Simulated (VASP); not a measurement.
Calculation: PBEsol GGA, VASP's PBE PAW potentials (set 64) (plane waves; VASP).

VASP input:

### KPOINTS
```
Automatic mesh
0
Gamma
6 6 6
0 0 0
```

**INCAR**
```
ALGO  =  Normal
EDIFF  =  1E-6
EDIFFG  =  -0.01
ENCUT  =  620
GGA  =  PS
IBRION  =  2
ISIF  =  3
ISMEAR  =  0
LASPH  =  .TRUE.
LATTICE_CONSTRAINTS  =  .FALSE. .FALSE. .TRUE.
LCHARG  =  .FALSE.
LMAXMIX  =  4
LREAL  =  .FALSE.
LWAVE  =  .FALSE.
NELM  =  100
NSW  =  30
PREC  =  Accurate
SIGMA  =  0.05
SYSTEM  =  BaTiO3
```

**POSCAR**
```
BaTiO3
1.0
  3.8890055954   0.0000000000   0.0000000000
  0.0000000000   3.8892778741   0.0000000000
  0.0000000000   0.0000000000   4.1295370575
Ba Ti O
1 1 3
Direct
  0.0000000000   0.0000000000   0.0049815169
  0.5000000000   0.5000000000   0.5222209630
  0.5000000000   0.5000000000   0.9749268066
  0.0000000000   0.5000000000   0.4865643564
  0.5000000000   0.0000000000   0.4876823572
```

POTCAR, in this order: Ba_sv Ti_sv O (PBE.64 set). Program: vasp_std.

The run wrote:

### OSZICAR
```
...
DAV:   7    -0.420793761346E+02    0.79927E-02   -0.10262E+01  3992   0.241E+01    0.707E+00
DAV:   8    -0.419717796517E+02    0.10760E+00   -0.14969E+00  4152   0.124E+01    0.228E+00
DAV:   9    -0.419572595586E+02    0.14520E-01   -0.24775E-01  3984   0.426E+00    0.930E-01
DAV:  10    -0.419570414764E+02    0.21808E-03   -0.10686E-01  4080   0.237E+00    0.750E-01
DAV:  11    -0.419503657588E+02    0.66757E-02   -0.60666E-02  4536   0.178E+00    0.201E-01
DAV:  12    -0.419498458554E+02    0.51990E-03   -0.36542E-03  3776   0.575E-01    0.392E-02
DAV:  13    -0.419499107270E+02   -0.64872E-04   -0.83076E-04  4368   0.212E-01    0.586E-02
DAV:  14    -0.419498631585E+02    0.47569E-04   -0.27686E-04  4088   0.115E-01    0.857E-03
DAV:  15    -0.419498630613E+02    0.97209E-07   -0.11915E-05  3880   0.272E-02    0.421E-03
DAV:  16    -0.419498630017E+02    0.59570E-07   -0.15232E-06  2016   0.894E-03
   1 F= -.41949863E+02 E0= -.41949863E+02  d E =-.419499E+02
       N       E                     dE             d eps       ncg     rms          rms(c)
DAV:   1    -0.419438090357E+02    0.60540E-02   -0.13938E+00  3624   0.158E+01    0.424E-01
DAV:   2    -0.419537543512E+02   -0.99453E-02   -0.11554E-01  3168   0.235E+00    0.340E-01
DAV:   3    -0.419536502828E+02    0.10407E-03   -0.49033E-03  4368   0.542E-01    0.184E-01
DAV:   4    -0.419535133373E+02    0.13695E-03   -0.94858E-04  4072   0.286E-01    0.696E-02
DAV:   5    -0.419535114135E+02    0.19238E-05   -0.26688E-04  4168   0.137E-01    0.240E-02
DAV:   6    -0.419535111869E+02    0.22660E-06   -0.22455E-05  4312   0.467E-02    0.146E-02
DAV:   7    -0.419535125770E+02   -0.13901E-05   -0.10234E-05  4496   0.323E-02    0.336E-03
DAV:   8    -0.419535123162E+02    0.26083E-06   -0.29022E-06  2632   0.145E-02
   2 F= -.41953512E+02 E0= -.41953512E+02  d E =-.364931E-02
       N       E                     dE             d eps       ncg     rms          rms(c)
DAV:   1    -0.419534731034E+02    0.39474E-04   -0.88408E-03  3648   0.126E+00    0.348E-02
DAV:   2    -0.419535364936E+02   -0.63390E-04   -0.73597E-04  3152   0.188E-01    0.286E-02
DAV:   3    -0.419535358864E+02    0.60719E-06   -0.31410E-05  4400   0.431E-02    0.157E-02
DAV:   4    -0.419535350951E+02    0.79134E-06   -0.61094E-06  3840   0.230E-02
   3 F= -.41953535E+02 E0= -.41953535E+02  d E =-.367209E-02
       N       E                     dE             d eps       ncg     rms          rms(c)
DAV:   1    -0.419597878709E+02   -0.62520E-02   -0.11583E+00  3592   0.136E+01    0.772E-01
DAV:   2    -0.419591220049E+02    0.66587E-03   -0.11505E-01  3168   0.278E+00    0.383E-01
DAV:   3    -0.419572773403E+02    0.18447E-02   -0.13884E-02  4704   0.800E-01    0.166E-01
DAV:   4    -0.419568054533E+02    0.47189E-03   -0.28177E-03  4856   0.468E-01    0.112E-01
DAV:   5    -0.419567879333E+02    0.17520E-04   -0.41599E-04  4560   0.177E-01    0.533E-02
DAV:   6    -0.419567995063E+02   -0.11573E-04   -0.11865E-04  4952   0.693E-02    0.265E-02
DAV:   7    -0.419568035557E+02   -0.40494E-05   -0.16150E-05  3888   0.323E-02    0.734E-03
DAV:   8    -0.419568035448E+02    0.10878E-07   -0.27152E-06  3664   0.123E-02
   4 F= -.41956804E+02 E0= -.41956804E+02  d E =-.326845E-02
       N       E                     dE             d eps       ncg     rms          rms(c)
DAV:   1    -0.419693591180E+02   -0.12556E-01   -0.41018E+00  3592   0.255E+01    0.144E+00
DAV:   2    -0.419671377415E+02    0.22214E-02   -0.41195E-01  3168   0.526E+00    0.726E-01
DAV:   3    -0.419606927145E+02    0.64450E-02   -0.49613E-02  4480   0.152E+00    0.319E-01
DAV:   4    -0.419589771158E+02    0.17156E-02   -0.10547E-02  4936   0.910E-01    0.216E-01
DAV:   5    -0.419589212661E+02    0.55850E-04   -0.14774E-03  4536   0.335E-01    0.104E-01
DAV:   6    -0.419589666147E+02   -0.45349E-04   -0.42427E-04  4968   0.132E-01    0.512E-02
DAV:   7    -0.419589851400E+02   -0.18525E-04   -0.61330E-05  3976   0.612E-02    0.164E-02
DAV:   8    -0.419589864803E+02   -0.13403E-05   -0.11321E-05  4200   0.255E-02    0.476E-03
DAV:   9    -0.419589863948E+02    0.85486E-07   -0.80915E-07  2040   0.764E-03
   5 F= -.41958986E+02 E0= -.41958986E+02  d E =-.545130E-02
       N       E                     dE             d eps       ncg     rms          rms(c)
DAV:   1    -0.419627600563E+02   -0.37736E-02   -0.64594E-01  3592   0.102E+01    0.724E-01
DAV:   2    -0.419609081762E+02    0.18519E-02   -0.56718E-02  3288   0.190E+00    0.326E-01
DAV:   3    -0.419593876604E+02    0.15205E-02   -0.76903E-03  4856   0.631E-01    0.924E-02
DAV:   4    -0.419593528420E+02    0.34818E-04   -0.10110E-03  4072   0.200E-01    0.625E-02
DAV:   5    -0.419593566677E+02   -0.38258E-05   -0.16495E-04  4848   0.112E-01    0.352E-02
DAV:   6    -0.419593721424E+02   -0.15475E-04   -0.75789E-05  5040   0.649E-02    0.228E-02
DAV:   7    -0.419593741013E+02   -0.19588E-05   -0.18506E-05  3904   0.350E-02    0.697E-03
DAV:   8    -0.419593739499E+02    0.15136E-06   -0.26169E-06  3416   0.122E-02
   6 F= -.41959374E+02 E0= -.41959374E+02  d E =-.387555E-03
       N       E                     dE             d eps       ncg     rms          rms(c)
DAV:   1    -0.419604457177E+02   -0.10716E-02   -0.11713E-01  3608   0.437E+00    0.309E-01
DAV:   2    -0.419600944895E+02    0.35123E-03   -0.10138E-02  3288   0.806E-01    0.138E-01
DAV:   3    -0.419598169088E+02    0.27758E-03   -0.13676E-03  4824   0.266E-01    0.389E-02
DAV:   4    -0.419598130790E+02    0.38298E-05   -0.18401E-04  4160   0.853E-02    0.266E-02
DAV:   5    -0.419598151753E+02   -0.20963E-05   -0.29274E-05  4896   0.472E-02    0.149E-02
DAV:   6    -0.419598197218E+02   -0.45465E-05   -0.13404E-05  5080   0.272E-02    0.960E-03
DAV:   7    -0.419598210783E+02   -0.13565E-05   -0.31775E-06  3456   0.147E-02    0.287E-03
DAV:   8    -0.419598214374E+02   -0.35912E-06   -0.39239E-07  1616   0.527E-03
   7 F= -.41959821E+02 E0= -.41959821E+02  d E =-.835043E-03
       N       E                     dE             d eps       ncg     rms          rms(c)
DAV:   1    -0.419599287503E+02   -0.10767E-03   -0.24318E-01  3304   0.452E+00    0.149E-01
DAV:   2    -0.419603479113E+02   -0.41916E-03   -0.71334E-03  3128   0.660E-01    0.814E-02
DAV:   3    -0.419603086173E+02    0.39294E-04   -0.39706E-04  4504   0.157E-01    0.285E-02
DAV:   4    -0.419603021962E+02    0.64211E-05   -0.60132E-05  4560   0.619E-02    0.141E-02
DAV:   5    -0.419603027998E+02   -0.60369E-06   -0.15682E-05  4784   0.305E-02    0.928E-03
DAV:   6    -0.419603035803E+02   -0.78049E-06   -0.18247E-06  2816   0.125E-02
   8 F= -.41960304E+02 E0= -.41960304E+02  d E =-.482143E-03
       N       E                     dE             d eps       ncg     rms          rms(c)
DAV:   1    -0.419603045082E+02   -0.17084E-05   -0.62852E-05  3280   0.723E-02    0.292E-03
DAV:   2    -0.419603046453E+02   -0.13703E-06   -0.20333E-06  2792   0.117E-02
   9 F= -.41960305E+02 E0= -.41960305E+02  d E =-.483208E-03
       N       E                     dE             d eps       ncg     rms          rms(c)
DAV:   1    -0.419603045503E+02   -0.42071E-07   -0.92816E-05  3288   0.882E-02    0.325E-03
DAV:   2    -0.419603047212E+02   -0.17085E-06   -0.28796E-06  3192   0.131E-02
  10 F= -.41960305E+02 E0= -.41960305E+02  d E =-.483284E-03
       N       E                     dE             d eps       ncg     rms          rms(c)
DAV:   1    -0.419602975760E+02    0.69743E-05   -0.13534E-02  3144   0.122E+00    0.209E-02
DAV:   2    -0.419603435328E+02   -0.45957E-04   -0.56587E-04  3176   0.184E-01    0.113E-02
DAV:   3    -0.419603432638E+02    0.26901E-06   -0.22178E-05  4232   0.329E-02    0.620E-03
DAV:   4    -0.419603426881E+02    0.57569E-06   -0.27550E-06  2760   0.154E-02
  11 F= -.41960343E+02 E0= -.41960343E+02  d E =-.379669E-04
```

### OUTCAR
```
------------------------ aborting loop because EDIFF is reached ----------------------------------------
  FORCE on cell =-STRESS in cart. coord.  units (eV):
  Direction    XX          YY          ZZ          XY          YZ          ZX
  --------------------------------------------------------------------------------------
  Total        2.3324061      2.3235477      0.0172514      0.0000000      0.0000000      0.0000000
  in kB       58.9474691     58.7235896      0.4359989      0.0000000      0.0000000      0.0000000
  external PRESSURE =      39.3690192 kB  Pullay stress =       0.0000000 kB
  volume of cell :       63.39
      direct lattice vectors                 reciprocal lattice vectors
     3.889005595  0.000000000  0.000000000     0.257135140  0.000000000  0.000000000
     0.000000000  3.889277874  0.000000000     0.000000000  0.257117139  0.000000000
     0.000000000  0.000000000  4.191235336     0.000000000  0.000000000  0.238593140
 POSITION                                       TOTAL-FORCE (eV/Angst)
 -----------------------------------------------------------------------------------
      0.00000      0.00000      0.04894         0.000000      0.000000      0.007029
      1.94450      1.94464      2.22538         0.000000      0.000000      0.003285
      1.94450      1.94464      4.04894         0.000000      0.000000      0.003459
      0.00000      1.94464      2.02808         0.000000      0.000000     -0.007859
      1.94450      0.00000      2.02773         0.000000      0.000000     -0.005913
 -----------------------------------------------------------------------------------
    total drift:                                0.000000     -0.000000      0.002339
  FREE ENERGIE OF THE ION-ELECTRON SYSTEM (eV)
  ---------------------------------------------------
  free  energy   TOTEN  =       -41.9603426881 eV

  energy  without entropy=      -41.9603426881  energy(sigma->0) =      -41.96034269

 reached required accuracy - stopping structural energy minimisation
```
(Selected blocks of OUTCAR.)

File CONTCAR:
```
BaTiO3
   1.00000000000000
     3.8890055954000000    0.0000000000000000    0.0000000000000000
     0.0000000000000000    3.8892778740999998    0.0000000000000000
     0.0000000000000000    0.0000000000000000    4.1912353361007577
  Ba              Ti              O
     1     1     3
Direct
     0.0000000000000000    0.0000000000000000    0.0116755866438433
     0.5000000000000000    0.5000000000000000    0.5309614050948746
     0.5000000000000000    0.5000000000000000    0.9660492995620756
     0.0000000000000000    0.5000000000000000    0.4838868252674738
     0.5000000000000000    0.0000000000000000    0.4838028835317434
```

The compound is BaTiO3 in the tetragonal perovskite structure. This cell is a film held at an in-plane strain of -2 % and -2 %. Symmetry was kept, so distortions that lower it aren't found.
